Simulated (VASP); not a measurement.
# AgF (P6_3mc) in VASP: a series of runs

The runs below take AgF through single point, with r2SCAN, r2SCAN+D3(BJ).

Program: VASP 6.6.1. These are calculated values, not measurements. Logs are shortened: lines on timing, memory, paths and dates and some standing lists are left out, and cuts for length are marked.

## Step 1: The cell of the first run

Symmetry: P6_3mc, No. 186, hexagonal system. Conventional cell: a = 3.086 Å, b = 3.086 Å, c = 7.444 Å, α = 90.00°, β = 90.00°, γ = 120.00°. Within 2.8 Å of Ag (site symmetry 3m) lie 4 F at 2.15 to 2.38 Å. Within 2.8 Å of F (site symmetry 3m) lie 4 Ag at 2.15 to 2.38 Å.

## Step 2: Single point, r2SCAN

POSCAR

```
AgF
1.0
    3.0859288886      0.0000000000      0.0000000000
   -1.5429644443      2.6724928118      0.0000000000
    0.0000000000      0.0000000000      7.4438726084
Ag F
2 2
Direct
    0.3333333333      0.6666666667      0.0432209601
    0.6666666667      0.3333333333      0.5432209601
    0.3333333333      0.6666666667      0.3317790399
    0.6666666667      0.3333333333      0.8317790399
```

INCAR.step1

```
ALGO     = Normal         # electronic algorithm
EDIFF    = 1E-5           # SCF threshold, eV
ENCUT    = 770            # plane-wave cutoff, eV
GGA      = PE             # functional
GGA_COMPAT= F            
ISMEAR   = 0              # smearing method
LASPH    = T              # aspherical terms in the spheres
LCHARG   = F              # write CHGCAR
LREAL    = F              # projectors in reciprocal space
LWAVE    = T              # write WAVECAR
NBANDS   = 34             # bands
NELM     = 120            # most SCF steps
PREC     = Accurate       # precision mode
SIGMA    = 0.01           # smearing width, eV
```

INCAR.step2

```
ALGO     = Normal         # electronic algorithm
EDIFF    = 1E-6           # SCF threshold, eV
ENCUT    = 770            # plane-wave cutoff, eV
GGA_COMPAT= F            
ISIF     = 2              # what is computed and relaxed
ISMEAR   = 0              # smearing method
ISTART   = 1            
LASPH    = T              # aspherical terms in the spheres
LCHARG   = T              # write CHGCAR
LELF     = T              # ELF
LMIXTAU  = T            
LREAL    = F              # projectors in reciprocal space
LVHAR    = T            
LWAVE    = F              # write WAVECAR
METAGGA  = R2SCAN         # meta-GGA
NBANDS   = 34             # bands
NELM     = 120            # most SCF steps
PREC     = Accurate       # precision mode
SIGMA    = 0.01           # smearing width, eV
```

KPOINTS

```
k-points
0
Gamma
  6 6 2
```

Potentials or basis: VASP PAW PBE potentials, release 64 (Ag_sv_GW, F).

Started as:

```bash
$ cat potpaw_PBE.64/Ag_sv_GW/POTCAR potpaw_PBE.64/F/POTCAR > POTCAR
$ cp INCAR.step1 INCAR
$ mpirun -np 1 vasp_std > vasp.out
$ cp INCAR.step2 INCAR
$ mpirun -np 1 vasp_std > vasp.out
```

OUTCAR:

```text
EDIFF = 1E-6
   ENCUT = 770
   ISIF = 2
   ISMEAR = 0
   ISTART = 1
   LASPH = T
   LREAL = F
   METAGGA = R2SCAN
   NELM = 120
   PREC = Accurate

 ion  position               nearest neighbor table
   1  0.333  0.667  0.043-   3 2.15
   2  0.667  0.333  0.543-   4 2.15
   3  0.333  0.667  0.332-   1 2.15
   4  0.667  0.333  0.832-   2 2.15

  LATTYP: Found a hexagonal cell.
 ALAT       =     3.0859288886
 C/A-ratio  =     2.4121983614

  Lattice vectors:

 A1 = (   3.0859288886,   0.0000000000,   0.0000000000)
 A2 = (  -1.5429644443,   2.6724928118,   0.0000000000)
 A3 = (   0.0000000000,   0.0000000000,   7.4438726084)

Analysis of symmetry for initial positions (statically):
=====================================================================
 Subroutine PRICEL returns:
 Original cell was already a primitive cell.

 Routine SETGRP: Setting up the symmetry group for a
 hexagonal supercell.

 Subroutine GETGRP returns: Found 12 space group operations
 (whereof  6 operations were pure point group operations)
 out of a pool of 24 trial point group operations.

The static configuration has the point symmetry C_3v.
 The point group associated with its full space group is C_6v.

Analysis of symmetry for dynamics (positions and initial velocities):
=====================================================================
 Subroutine PRICEL returns:
 Original cell was already a primitive cell.

 Routine SETGRP: Setting up the symmetry group for a
 hexagonal supercell.

 Subroutine GETGRP returns: Found 12 space group operations
 (whereof  6 operations were pure point group operations)
 out of a pool of 24 trial point group operations.

The dynamic configuration has the point symmetry C_3v.
 The point group associated with its full space group is C_6v.

 Subroutine INISYM returns: Found 12 space group operations
 (whereof  6 operations are pure point group operations),
 and found     1 'primitive' translations

----------------------------------------------------------------------------------------

                                     Primitive cell

  volume of cell :      61.3905

  direct lattice vectors                    reciprocal lattice vectors
     3.085928889  0.000000000  0.000000000     0.324051537  0.187091242  0.000000000
    -1.542964444  2.672492812  0.000000000     0.000000000  0.374182484  0.000000000
     0.000000000  0.000000000  7.443872608     0.000000000  0.000000000  0.134338677

  length of vectors
     3.085928889  3.085928889  7.443872608     0.374182484  0.374182484  0.134338677

  position of ions in fractional coordinates (direct lattice)
     0.333333333  0.666666667  0.043220960
     0.666666667  0.333333333  0.543220960
     0.333333333  0.666666667  0.331779040
     0.666666667  0.333333333  0.831779040

  ion indices of the primitive-cell ions
   primitive index   ion index
                 1           1
                 2           2
                 3           3
                 4           4

----------------------------------------------------------------------------------------

 KPOINTS: k-points

Automatic generation of k-mesh.
 Grid dimensions read from file:
 generate k-points for:    6    6    2

 Generating k-lattice:

  Cartesian coordinates                     Fractional coordinates (reciprocal lattice)
     0.054008590  0.031181874  0.000000000     0.166666667 -0.000000000  0.000000000
     0.000000000  0.062363747  0.000000000     0.000000000  0.166666667  0.000000000
     0.000000000  0.000000000  0.067169339     0.000000000  0.000000000  0.500000000

  Length of vectors
     0.062363747  0.062363747  0.067169339

  Shift w.r.t. Gamma in fractional coordinates (k-lattice)
     0.000000000  0.000000000  0.000000000

 Subroutine IBZKPT returns following result:
 ===========================================

 Found     14 irreducible k-points:

 Following reciprocal coordinates:
            Coordinates               Weight
  0.000000  0.000000  0.000000      1.000000
  0.166667 -0.000000  0.000000      6.000000
  0.333333 -0.000000  0.000000      6.000000
  0.500000  0.000000  0.000000      3.000000
  0.166667  0.166667  0.000000      6.000000
  0.333333  0.166667  0.000000     12.000000
  0.333333  0.333333  0.000000      2.000000
  0.000000  0.000000  0.500000      1.000000
  0.166667 -0.000000  0.500000      6.000000
  0.333333 -0.000000  0.500000      6.000000
  0.500000  0.000000  0.500000      3.000000
  0.166667  0.166667  0.500000      6.000000
  0.333333  0.166667  0.500000     12.000000
  0.333333  0.333333  0.500000      2.000000
   k-points           NKPTS =     14   k-points in BZ     NKDIM =     14   number of bands    NBANDS=     34
   number of dos      NEDOS =    301   number of ions     NIONS =      4
   total plane-waves  NPLWV =  54880
   dimension x,y,z NGX =    28 NGY =   28 NGZ =   70
   dimension x,y,z NGXF=    56 NGYF=   56 NGZF=  140
   ions per type =               2   2
   NGX,Y,Z   is equivalent  to a cutoff of  15.08, 15.08, 15.63 a.u.
   NGXF,Y,Z  is equivalent  to a cutoff of  30.17, 30.17, 31.27 a.u.
 SYSTEM =  unknown system
   PREC   = accura    normal or accurate (medium, high low for compatibility)
   ISTART =      1    job   : 0-new  1-cont  2-samecut
   ICHARG =      0    charge: 1-file 2-atom 10-const
   ISPIN  =      1    spin polarized calculation?
   LNONCOLLINEAR =      F non collinear calculations
   LSORBIT =      F    spin-orbit coupling
   LASPH  =      T    aspherical Exc in radial PAW
   ENCUT  =  770.0 eV  56.59 Ry    7.52 a.u.   6.98  6.98 16.84*2*pi/ulx,y,z
   NELM   =    120;   NELMIN=  2; NELMDL=  0     # of ELM steps
   EDIFF  = 0.1E-05   stopping-criterion for ELM
   LREAL  =      F    real-space projection
   EDIFFG = 0.1E-04   stopping-criterion for IOM
   NSW    =      0    number of steps for IOM
   IBRION =     -1    ionic relax: 0-MD 1-quasi-New 2-CG
   NFREE  =      0    steps in history (QN), initial steepest desc. (CG)
   ISIF   =      2    stress and relaxation
   ISYM   =      2    0-nonsym 1-usesym 2-fastsym
   POTIM  = 0.5000    time-step for ionic-motion
   TEBEG  =    0.0;   TEEND  =   0.0 temperature during run
   PSTRESS=    0.0 pullay stress
   NELECT =      52.0000    total number of electrons
   NUPDOWN=      -1.0000    fix difference up-down
   EMIN   =  10.00;   EMAX   =-10.00  energy-range for DOS
   EFERMI =   0.00;   METHOD = LEGACY
   ISMEAR =     0;   SIGMA  =   0.01  broadening in eV -4-tet -1-fermi 0-gaus
   EFERMI_NEDOS =   21; number of points for ismear=-14 and -15
   IALGO  =     38    algorithm
   IMIX   =      4    mixing-type and parameters
     AMIX     =   0.40;   BMIX     =  1.00
     AMIX_MAG =   1.60;   BMIX_MAG =  1.00
  volume/ion in A,a.u.               =      15.35       103.57
  Fermi-wavevector in a.u.,A,eV,Ry     =   1.548967  2.927123 32.644439  2.399299
  Thomas-Fermi vector in A             =   2.653841
   LORBIT       =      0    0 simple, 1 ext, 2 COOP (PROOUT), +10 PAW based schemes
   METAGGA = R2SCAN    functional components
   LHFCALC =     F    Hartree Fock is set to
   AEXX    =    0.0000 exact exchange contribution
   IVDW    =     0    specifies the selected vdW correction
   LEPSILON=     F    determine dielectric tensor
   LRPA    =     F    only Hartree local field effects (RPA)
 non-spin polarized calculation
 Gauss-broadening in eV      SIGMA  =   0.01
  energy-cutoff  :      770.00
  volume of cell :       61.39
 maximum number of plane-waves:      3000
 NGX is ok and might be reduce to    28
   NGX = 13   NGY = 13   NGZ = 33

 number of electron      51.9999998 magnetization

 Free energy of the ion-electron system (eV)
  ---------------------------------------------------
  ext. energy  EPLUGINS =         0.00000000
  ---------------------------------------------------
  free energy    TOTEN  =       -49.10019912 eV

  energy without entropy =      -49.10019912  energy(sigma->0) =      -49.10019912

 E-fermi :   1.6913     XC(G=0): -11.1677

 val. band max:        1.6108286125   @ k =   0.3333   0.1667   0.0000
 cond. band min:       2.3585066422   @ k =   0.0000   0.0000   0.0000
 fundamental gap:      0.7476780298
 Fermi energy:         1.6913400257

 k-point     1 :       0.0000    0.0000    0.0000
  band No.  band energies     occupation
      1     -90.2179      2.00000
      2     -90.2178      2.00000
      3     -52.8796      2.00000
      4     -52.8796      2.00000
      5     -52.8795      2.00000
      6     -52.8795      2.00000
[... 26 lines left out ...]
     33      21.1384      0.00000
     34      21.7527      0.00000

 k-point     2 :       0.1667   -0.0000    0.0000
  band No.  band energies     occupation
      1     -90.2168      2.00000
      2     -90.2167      2.00000
      3     -52.8942      2.00000
      4     -52.8941      2.00000
      5     -52.8833      2.00000
      6     -52.8832      2.00000
[... 26 lines left out ...]
     33      18.6246      0.00000
     34      19.4600      0.00000

 k-point     3 :       0.3333   -0.0000    0.0000
  band No.  band energies     occupation
      1     -90.2146      2.00000
      2     -90.2145      2.00000
      3     -52.9232      2.00000
      4     -52.9231      2.00000
      5     -52.8909      2.00000
      6     -52.8907      2.00000
[... 26 lines left out ...]
     33      17.1454      0.00000
     34      17.1962      0.00000
[... 334 lines left out ...]
 k-point    13 :       0.3333    0.1667    0.5000
  band No.  band energies     occupation
      1     -90.2134      2.00000
      2     -90.2134      2.00000
      3     -52.9304      2.00000
      4     -52.9304      2.00000
      5     -52.9019      2.00000
      6     -52.9019      2.00000
[... 26 lines left out ...]
     33      15.3555      0.00000
     34      15.3555      0.00000

 k-point    14 :       0.3333    0.3333    0.5000
  band No.  band energies     occupation
      1     -90.2129      2.00000
      2     -90.2129      2.00000
      3     -52.9209      2.00000
      4     -52.9209      2.00000
      5     -52.9205      2.00000
      6     -52.9205      2.00000
[... 26 lines left out ...]
     33      16.6449      0.00000
     34      16.6450      0.00000

------------------------ aborting loop because EDIFF is reached ----------------------------------------

  FORCE on cell =-STRESS in cart. coord.  units (eV):
  Direction    XX          YY          ZZ          XY          YZ          ZX
  --------------------------------------------------------------------------------------
  -------------------------------------------------------------------------------------
  Total       -0.1099684     -0.1099684     -0.1238564      0.0000000      0.0000000      0.0000000
  in kB       -2.8699675     -2.8699675     -3.2324183      0.0000000      0.0000000      0.0000000
  external PRESSURE =      -2.9907844 kB  Pullay stress =       0.0000000 kB

 VOLUME and BASIS-vectors are now :
 -----------------------------------------------------------------------------
  energy-cutoff  :      770.00
  volume of cell :       61.39
      direct lattice vectors                 reciprocal lattice vectors
     3.085928889  0.000000000  0.000000000     0.324051537  0.187091242  0.000000000
    -1.542964444  2.672492812  0.000000000     0.000000000  0.374182484  0.000000000
     0.000000000  0.000000000  7.443872608     0.000000000  0.000000000  0.134338677

 POSITION                                       TOTAL-FORCE (eV/Angst)
 -----------------------------------------------------------------------------------
     -0.00000      1.78166      0.32173        -0.000000      0.000000      0.001923
      1.54296      0.89083      4.04367         0.000000     -0.000000      0.001923
     -0.00000      1.78166      2.46972         0.000000      0.000000     -0.001923
      1.54296      0.89083      6.19166         0.000000     -0.000000     -0.001923
 -----------------------------------------------------------------------------------
    total drift:                               -0.000001      0.000000     -0.002172

  FREE ENERGIE OF THE ION-ELECTRON SYSTEM (eV)
  ---------------------------------------------------
  free  energy   TOTEN  =       -49.1001991198 eV

  energy  without entropy=      -49.1001991198  energy(sigma->0) =      -49.10019912
```

Run time: 1.9 min. Hardware: 1 thread of Intel Xeon 6975P-C (Granite Rapids), shared host; peak memory 0.26 GiB.

What came out:

```yaml
Free_energy: -49.1002 eV
Pressure: -0.3 GPa
Band_gap_on_the_k_mesh: 0.75 eV (least direct gap 1.18 eV)
```

Caveat: the k points lie up to 0.42 Å⁻¹ apart; the structure was generated, so it needn't be the stable form of AgF; semilocal functionals underestimate gaps, and a narrow one can read as zero; the PAW data sets were made with another functional, which shifts forces and pressure a little.

## Step 3: Single point, r2SCAN

POSCAR is that of step 2.

INCAR.step1

```
SYSTEM = AgF
PREC = Accurate
ENCUT = 770
ISMEAR = 0
SIGMA = 0.01
LREAL = .False.
LASPH = .True.
NELM = 120
NBANDS = 34
GGA = PE
ALGO = Normal
EDIFF = 1E-5
LWAVE = .True.
LCHARG = .False.
GGA_COMPAT = .False.
```

INCAR.step2

```
SYSTEM = AgF
PREC = Accurate
ENCUT = 770
EDIFF = 1E-6
ISMEAR = 0
SIGMA = 0.01
LREAL = .False.
LASPH = .True.
NELM = 120
ALGO = Normal
ISIF = 2
LWAVE = .False.
LCHARG = .False.
METAGGA = R2SCAN
LMIXTAU = .True.
NBANDS = 34
ISTART = 1
GGA_COMPAT = .False.
```

KPOINTS

```
regular mesh
0
Gamma
  6 6 2
  0 0 0
```

Potentials or basis: VASP PAW PBE potentials, release 64 (Ag_sv_GW, F).

Started as:

```bash
$ cat potpaw_PBE.64/Ag_sv_GW/POTCAR potpaw_PBE.64/F/POTCAR > POTCAR
$ cp INCAR.step1 INCAR
$ mpirun -np 1 vasp_std > vasp.out
$ cp INCAR.step2 INCAR
$ mpirun -np 1 vasp_std > vasp.out
```

OUTCAR:

```text
SYSTEM = AgF
   PREC = Accurate
   ENCUT = 770
   EDIFF = 1E-6
   ISMEAR = 0
   LREAL = .False.
   LASPH = .True.
   NELM = 120
   ISIF = 2
   METAGGA = R2SCAN
   ISTART = 1

 ion  position               nearest neighbor table
   1  0.333  0.667  0.043-   3 2.15
   2  0.667  0.333  0.543-   4 2.15
   3  0.333  0.667  0.332-   1 2.15
   4  0.667  0.333  0.832-   2 2.15

  LATTYP: Found a hexagonal cell.
 ALAT       =     3.0859288886
 C/A-ratio  =     2.4121983614

  Lattice vectors:

 A1 = (   3.0859288886,   0.0000000000,   0.0000000000)
 A2 = (  -1.5429644443,   2.6724928118,   0.0000000000)
 A3 = (   0.0000000000,   0.0000000000,   7.4438726084)

Analysis of symmetry for initial positions (statically):
=====================================================================
 Subroutine PRICEL returns:
 Original cell was already a primitive cell.

 Routine SETGRP: Setting up the symmetry group for a
 hexagonal supercell.

[... 158 lines left out ...]
  free energy    TOTEN  =       -49.10019912 eV

  energy without entropy =      -49.10019912  energy(sigma->0) =      -49.10019912

 E-fermi :   1.6913     XC(G=0): -11.1677

 val. band max:        1.6108286125   @ k =   0.3333   0.1667   0.0000
 cond. band min:       2.3585066422   @ k =   0.0000   0.0000   0.0000
 fundamental gap:      0.7476780298
 Fermi energy:         1.6913400257

 k-point     1 :       0.0000    0.0000    0.0000
  band No.  band energies     occupation
      1     -90.2179      2.00000
      2     -90.2178      2.00000
      3     -52.8796      2.00000
      4     -52.8796      2.00000
      5     -52.8795      2.00000
      6     -52.8795      2.00000
[... 507 lines left out ...]
     33      16.6449      0.00000
     34      16.6450      0.00000

------------------------ aborting loop because EDIFF is reached ----------------------------------------

  FORCE on cell =-STRESS in cart. coord.  units (eV):
  Direction    XX          YY          ZZ          XY          YZ          ZX
  --------------------------------------------------------------------------------------
  -------------------------------------------------------------------------------------
  Total       -0.1099684     -0.1099684     -0.1238564      0.0000000      0.0000000      0.0000000
  in kB       -2.8699675     -2.8699675     -3.2324183      0.0000000      0.0000000      0.0000000
  external PRESSURE =      -2.9907844 kB  Pullay stress =       0.0000000 kB

 VOLUME and BASIS-vectors are now :
 -----------------------------------------------------------------------------
  energy-cutoff  :      770.00
  volume of cell :       61.39
      direct lattice vectors                 reciprocal lattice vectors
     3.085928889  0.000000000  0.000000000     0.324051537  0.187091242  0.000000000
    -1.542964444  2.672492812  0.000000000     0.000000000  0.374182484  0.000000000
     0.000000000  0.000000000  7.443872608     0.000000000  0.000000000  0.134338677

 POSITION                                       TOTAL-FORCE (eV/Angst)
 -----------------------------------------------------------------------------------
     -0.00000      1.78166      0.32173        -0.000000      0.000000      0.001923
      1.54296      0.89083      4.04367         0.000000     -0.000000      0.001923
     -0.00000      1.78166      2.46972         0.000000      0.000000     -0.001923
      1.54296      0.89083      6.19166         0.000000     -0.000000     -0.001923
 -----------------------------------------------------------------------------------
    total drift:                               -0.000001      0.000000     -0.002172

  FREE ENERGIE OF THE ION-ELECTRON SYSTEM (eV)
  ---------------------------------------------------
  free  energy   TOTEN  =       -49.1001991198 eV

  energy  without entropy=      -49.1001991198  energy(sigma->0) =      -49.10019912
```

OSZICAR.step1:

```text
N       E                     dE             d eps       ncg     rms          rms(c)
DAV:   1     0.127754478991E+04    0.12775E+04   -0.38220E+04   992   0.233E+03
DAV:   2     0.113864289674E+03   -0.11637E+04   -0.10954E+04   952   0.916E+02
DAV:   3    -0.868139738751E+01   -0.12255E+03   -0.11727E+03  1522   0.326E+02
DAV:   4    -0.140786742684E+02   -0.53973E+01   -0.52784E+01  1480   0.712E+01
DAV:   5    -0.141472419823E+02   -0.68568E-01   -0.68424E-01  1416   0.817E+00    0.130E+01
DAV:   6    -0.903506976196E+01    0.51122E+01   -0.21862E+01  1454   0.656E+01    0.683E+00
DAV:   7    -0.868538048673E+01    0.34969E+00   -0.14143E+00  1342   0.238E+01    0.328E+00
DAV:   8    -0.856043749693E+01    0.12494E+00   -0.52725E-01  1300   0.937E+00    0.759E-01
DAV:   9    -0.855189697566E+01    0.85405E-02   -0.40176E-02  1520   0.413E+00    0.215E-01
DAV:  10    -0.855267797419E+01   -0.78100E-03   -0.42641E-03  1190   0.572E-01    0.889E-02
DAV:  11    -0.855269664323E+01   -0.18669E-04   -0.22134E-04  1440   0.261E-01    0.240E-02
DAV:  12    -0.855269322772E+01    0.34155E-05   -0.42318E-05   978   0.727E-02
   1 F= -.85526932E+01 E0= -.85526932E+01  d E =-.931523-129
```

Run time: 3.3 min. Hardware: 1 thread of Intel Xeon Platinum 8259CL at 2.50GHz (Skylake/Cascade Lake), shared host; peak memory 0.26 GiB.

What came out:

| Item | Value |
| --- | --- |
| Free energy | -49.1002 eV |
| Pressure | -0.3 GPa |
| Band gap on the k mesh | 0.75 eV (least direct gap 1.18 eV) |

Caveat: the k points lie up to 0.42 Å⁻¹ apart; the structure was generated, so it needn't be the stable form of AgF; semilocal functionals underestimate gaps, and a narrow one can read as zero; the PAW data sets were made with another functional, which shifts forces and pressure a little. A k mesh can miss the band edges.

(Continued in part 2 of 2.)
